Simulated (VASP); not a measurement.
OSZICAR of a VASP run on ZrS2 (1T layered):

OSZICAR:
```
       N       E                     dE             d eps       ncg     rms          rms(c)
DAV:   1     0.177691738697E+03    0.17769E+03   -0.11783E+04   896   0.133E+03
DAV:   2    -0.137784387500E+02   -0.19147E+03   -0.18888E+03  1208   0.306E+02
DAV:   3    -0.234359606997E+02   -0.96575E+01   -0.96434E+01  1624   0.674E+01
DAV:   4    -0.236155962156E+02   -0.17964E+00   -0.17961E+00  1224   0.830E+00
DAV:   5    -0.236209808902E+02   -0.53847E-02   -0.53845E-02  1464   0.114E+00    0.162E+01
DAV:   6    -0.214834476701E+02    0.21375E+01   -0.89466E+00  1064   0.166E+01    0.818E+00
DAV:   7    -0.214304982274E+02    0.52949E-01   -0.65795E-01  1376   0.488E+00    0.371E+00
DAV:   8    -0.214342518610E+02   -0.37536E-02   -0.86278E-02  1192   0.202E+00    0.688E-01
DAV:   9    -0.214353076676E+02   -0.10558E-02   -0.11077E-02  1304   0.727E-01    0.451E-01
DAV:  10    -0.214355600384E+02   -0.25237E-03   -0.18441E-03  1208   0.313E-01    0.148E-01
DAV:  11    -0.214355812466E+02   -0.21208E-04   -0.16256E-04  1248   0.870E-02    0.520E-02
DAV:  12    -0.214356171884E+02   -0.35942E-04   -0.71042E-05  1136   0.580E-02    0.289E-02
DAV:  13    -0.214356182387E+02   -0.10504E-05   -0.17289E-06  1112   0.830E-03    0.136E-02
DAV:  14    -0.214356195757E+02   -0.13369E-05   -0.31109E-06  1152   0.119E-02    0.289E-03
DAV:  15    -0.214356196767E+02   -0.10106E-06   -0.20036E-07   728   0.279E-03
   1 F= -.21435620E+02 E0= -.21435620E+02  d E =-.214356E+02
```

Question: Which electronic solver shows in the log?

Answer: It is blocked Davidson (ALGO = Normal, or the opening steps of other solvers). The INCAR had ALGO = Normal.

Question: Can the final energy be trusted as converged?

Answer: Self-consistency was reached. It stopped with EDIFF = 1E-6, NELM = 100, NSW = 40 and EDIFFG = -0.02 after 1 ionic step (PBE GGA, plane waves, VASP's PBE PAW potentials (set 64)). Without a dispersion term in the relaxation, distances and binding between the weakly bound layers, chains or molecules are unreliable, and so is what depends on them.

The compound is ZrS2 in the 1T layered structure. It was relaxed first, which changed the volume by +11 %.
